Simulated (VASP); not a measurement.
Method: PBE GGA, VASP's PBE PAW potentials (set 64) (plane waves; VASP).

VASP ran on this input.

POSCAR:
```
Sr
1
    0.0000000000     2.6190043852     2.6190043852
    2.6190043852     0.0000000000     2.6190043852
    2.6190043852     2.6190043852     0.0000000000
Sr
1
Direct
  1.0000000000   0.0000000000   0.0000000000
```

INCAR:
```
SYSTEM = Sr
PREC = Accurate
ENCUT = 480
EDIFF = 1E-7
NELM = 100
ALGO = Normal
LREAL = .FALSE.
LASPH = .TRUE.
ISMEAR = 0
SIGMA = 0.05
GGA = PE
LMAXMIX = 4
LWAVE = .FALSE.
LCHARG = .FALSE.
ISIF = 3
IBRION = 2
NSW = 40
EDIFFG = -0.01
PSTRESS = 100
```

KPOINTS:
```
Automatic
0
gamma
8 8 8
0 0 0
```

POTCAR, in this order: Sr_sv (PBE.64 set). Program: vasp_std.

The run wrote:

### OSZICAR
```
       N       E                     dE             d eps       ncg     rms          rms(c)
DAV:   1     0.327688886469E+02    0.32769E+02   -0.52047E+03   522   0.968E+02
DAV:   2    -0.287714542046E+00   -0.33057E+02   -0.32731E+02   667   0.166E+02
DAV:   3    -0.119885580119E+01   -0.91114E+00   -0.90683E+00   748   0.241E+01
DAV:   4    -0.122867366229E+01   -0.29818E-01   -0.29795E-01   723   0.350E+00
DAV:   5    -0.122896903916E+01   -0.29538E-03   -0.29536E-03   702   0.344E-01    0.149E+01
DAV:   6    -0.121704316166E+01    0.11926E-01   -0.67869E-03   855   0.792E-01    0.878E+00
DAV:   7    -0.121048081632E+01    0.65623E-02   -0.14790E-02   869   0.111E+00    0.150E-01
DAV:   8    -0.121060989434E+01   -0.12908E-03   -0.25118E-04   624   0.163E-01    0.519E-02
DAV:   9    -0.121061825307E+01   -0.83587E-05   -0.26863E-05   820   0.395E-02    0.231E-02
DAV:  10    -0.121061787907E+01    0.37400E-06   -0.29575E-06   917   0.128E-02    0.970E-03
DAV:  11    -0.121061753460E+01    0.34447E-06   -0.12387E-07   446   0.387E-03    0.271E-03
DAV:  12    -0.121061755319E+01   -0.18586E-07   -0.10735E-07   446   0.205E-03
   1 F= 0.10318599E+01 E0= 0.10322288E+01  d E =0.103186E+01
       N       E                     dE             d eps       ncg     rms          rms(c)
DAV:   1    -0.120704887583E+01    0.35687E-02   -0.50445E-03   681   0.588E-01    0.115E-01
DAV:   2    -0.120686955332E+01    0.17932E-03   -0.35753E-04   687   0.170E-01    0.379E-02
DAV:   3    -0.120682717787E+01    0.42375E-04   -0.23561E-04   776   0.100E-01    0.361E-02
DAV:   4    -0.120683615047E+01   -0.89726E-05   -0.40448E-06   741   0.180E-02    0.162E-02
DAV:   5    -0.120684266261E+01   -0.65121E-05   -0.13790E-05   755   0.227E-02    0.316E-03
DAV:   6    -0.120684298971E+01   -0.32709E-06   -0.10060E-07   364   0.467E-03    0.185E-03
DAV:   7    -0.120684312073E+01   -0.13102E-06   -0.99498E-09   278   0.107E-03    0.432E-04
DAV:   8    -0.120684297311E+01    0.14762E-06   -0.69376E-09   270   0.108E-03    0.533E-04
DAV:   9    -0.120684302524E+01   -0.52128E-07   -0.15960E-09   270   0.482E-04
   2 F= 0.10318529E+01 E0= 0.10322291E+01  d E =-.706452E-05
```

OUTCAR:
```
------------------------ aborting loop because EDIFF is reached ----------------------------------------
  FORCE on cell =-STRESS in cart. coord.  units (eV):
  Direction    XX          YY          ZZ          XY          YZ          ZX
  --------------------------------------------------------------------------------------
  Total        2.2420870      2.2420870      2.2420870     -0.0000000     -0.0000000      0.0000000
  in kB      100.1514774    100.1514774    100.1514774     -0.0000000     -0.0000000      0.0000000
  external PRESSURE =       0.1514774 kB  Pullay stress =     100.0000000 kB
  volume of cell :       35.87
      direct lattice vectors                 reciprocal lattice vectors
     0.000000000  2.617531375  2.617531375    -0.191019678  0.191019678  0.191019678
     2.617531375  0.000000000  2.617531375     0.191019678 -0.191019678  0.191019678
     2.617531375  2.617531375  0.000000000     0.191019678  0.191019678 -0.191019678
 POSITION                                       TOTAL-FORCE (eV/Angst)
 -----------------------------------------------------------------------------------
      2.61753      0.00000      2.61753        -0.000000     -0.000000     -0.000000
 -----------------------------------------------------------------------------------
    total drift:                                0.000000     -0.000000      0.000000
  FREE ENERGIE OF THE ION-ELECTRON SYSTEM (eV)
  ---------------------------------------------------
  free  energy   TOTEN  =        -1.2068430252 eV

  energy  without entropy=       -1.2060905020  energy(sigma->0) =       -1.20646676
  enthalpy is  TOTEN    =         1.0318528608 eV   P V=        2.2386958860

 reached required accuracy - stopping structural energy minimisation
```
(Selected blocks of OUTCAR.)

### CONTCAR
```
Sr
   1.00000000000000
     0.0000000000000000    2.6175313745422319    2.6175313745422319
     2.6175313745422315    0.0000000000000000    2.6175313745422319
     2.6175313745422315    2.6175313745422319    0.0000000000000000
  Sr
     1
Direct
     0.0000000000000000    1.0000000000000000    0.0000000000000000
```

### OUTCAR
```
 val. band max:        3.2115118175   @ k =  -0.2500   0.3750   0.1250

 cond. band min:       3.3417746152   @ k =   0.5000   0.3750   0.0000


 Fermi energy:         3.2513011816

 k-point     1 :       0.0000    0.0000    0.0000
  band No.  band energies     occupation
      1     -32.6199      2.00000
      2     -14.2893      2.00000
      3     -14.2893      2.00000
      4     -14.2893      2.00000
      5      -0.8556      2.00000
      6       6.0821      0.00000
      7       6.0821      0.00000
      8       6.0821      0.00000
      9       8.3794      0.00000

 k-point     2 :       0.1250    0.0000    0.0000
  band No.  band energies     occupation
      1     -32.6063      2.00000
      2     -14.4163      2.00000
      3     -14.3042      2.00000
      4     -14.3042      2.00000
      5      -0.4664      2.00000
      6       5.5740      0.00000
      7       6.2516      0.00000
      8       6.2516      0.00000
      9       8.1391      0.00000

 k-point     3 :       0.2500    0.0000    0.0000
  band No.  band energies     occupation
      1     -32.5732      2.00000
      2     -14.7085      2.00000
      3     -14.3397      2.00000
      4     -14.3397      2.00000
      5       0.5202      2.00000
      6       4.7559      0.00000
      7       6.3116      0.00000
      8       6.3116      0.00000
      9       8.2585      0.00000

 k-point     4 :       0.3750    0.0000    0.0000
  band No.  band energies     occupation
      1     -32.5399      2.00000
      2     -14.9833      2.00000
      3     -14.3747      2.00000
      4     -14.3747      2.00000
      5       1.5452      2.00000
      6       4.3515      0.00000
      7       5.9848      0.00000
      8       5.9848      0.00000
      9       9.3032      0.00000

 k-point     5 :       0.5000    0.0000    0.0000
  band No.  band energies     occupation
      1     -32.5260      2.00000
      2     -15.0927      2.00000
      3     -14.3891      2.00000
...
```

The crystal is elemental Sr in the fcc structure. This run relaxes it under an external pressure of 10 GPa, where real strontium is bcc, so the fcc cell is hypothetical there. The band edges in OUTCAR are read only at the points of the 8 8 8 mesh, which can miss where bands meet or overlap: the apparent gap between them doesn't make fcc Sr an insulator. Symmetry was kept, so distortions that lower it aren't found.
